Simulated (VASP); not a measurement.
Write the native input for VASP 6.6.1 that does the following.

| Item | Value |
| --- | --- |
| Task | single point |
| Functional | PBE |
| Potentials or basis | VASP PAW PBE potentials, release 64 (Tb, Mg) |
| Cutoff | 520 eV |
| k mesh | 5 × 5 × 1, shifted |
| Occupations | fermi-dirac, width 0.0262 eV |
| Spin | collinear spin, typed start |
| Starting moments | [6.4, 0.0] μB |
| Hubbard terms | Tb f U = 4.99 eV |
| Dipole correction | no |
| Further INCAR settings | ALGO = Normal; EDIFF = 1e-07; NBANDS = 22 |

The structure of TbMg lies in POSCAR:

```
TbMg
1.0
   -3.7378230000      0.0000000000      0.0000000000
    0.0375250000      3.6621470000      0.0000000000
    0.0000000000      0.0000000000    -13.4434600000
Tb Mg
1 1
Direct
    0.5608020000      0.4818290000      0.8011750000
    0.0389270000      0.9980410000      0.9291340000
```

The cell was built by a generator and needn't be a form met in nature.

The input as run:

INCAR

```
SYSTEM = TbMg
PREC = Accurate
ENCUT = 520
EDIFF = 1E-7
ISMEAR = -1
SIGMA = 0.0262
LREAL = .False.
LASPH = .True.
NELM = 150
ALGO = Normal
ISIF = 2
LWAVE = .False.
LCHARG = .True.
ISPIN = 2
MAGMOM = 6.4 0
LORBIT = 11
LMAXMIX = 6
LDAU = .True.
LDAUTYPE = 2
LDAUL = 3 -1
LDAUU = 4.99 0
LDAUJ = 0 0
LDAUPRINT = 1
GGA = PE
LELF = .True.
LVHAR = .True.
NBANDS = 22
```

KPOINTS

```
Automatic mesh
0
Gamma
  5 5 1
  0 0.5 0
```

Potentials or basis: VASP PAW PBE potentials, release 64 (Tb, Mg).

Launch:

```console
$ cat potpaw_PBE.64/Tb/POTCAR potpaw_PBE.64/Mg/POTCAR > POTCAR
$ mpirun -np 1 vasp_std > vasp.out
```

Results of the run:

| Property | Result |
| --- | --- |
| Largest force | 0.737 eV/Å |
| Band gap on the k mesh | 0.11 eV, direct |
| Net moment | 7.00 μB per cell |
| Site moments | Tb +6.19; Mg +0.01 μB |
| Valence electrons inside the program's atomic spheres | Tb 16.19; Mg 0.37 |

Caveat: the magnetic or orbital state may not be the lowest; spin-orbit coupling is left out, which moves the levels of the heavy elements.

Wall time 30 min on 1 thread of Intel(R) Xeon(R) Platinum 8375C CPU @ 2.90GHz (Ice Lake), with other jobs on the host, peak memory 0.4 GiB.
